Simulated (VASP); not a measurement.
Elastic constants (GPa) of a crystal from PBE GGA, VASP's PBE PAW potentials (set 64) in VASP:

```json
[
 {"": "xx", "xx": "59.0", "yy": "20.4", "zz": "30.2", "yz": "0.0", "xz": "0.0", "xy": "0.0"},
 {"": "yy", "xx": "20.4", "yy": "59.0", "zz": "30.2", "yz": "0.0", "xz": "0.0", "xy": "0.0"},
 {"": "zz", "xx": "30.2", "yy": "30.2", "zz": "47.2", "yz": "0.0", "xz": "0.0", "xy": "0.0"},
 {"": "yz", "xx": "0.0", "yy": "0.0", "zz": "0.0", "yz": "0.0", "xz": "0.0", "xy": "0.0"},
 {"": "xz", "xx": "0.0", "yy": "0.0", "zz": "0.0", "yz": "0.0", "xz": "0.0", "xy": "0.0"},
 {"": "xy", "xx": "0.0", "yy": "0.0", "zz": "0.0", "yz": "0.0", "xz": "0.0", "xy": "5.2"}
]
```

Finite-difference elastic constants of metals are sensitive to mesh and smearing; shear constants can be off by tens of GPa.

Is the crystal mechanically stable?

This run can't settle it. The smallest eigenvalue of the matrix is 0.0 GPa (the yz and xz shears), too close to zero to trust its sign or size with one k-mesh (14×14×14) and one smearing width (0.1 eV). No strain is shown to lower the energy. The cell is In (bct).

The compound is In in the bct structure. It was relaxed first.
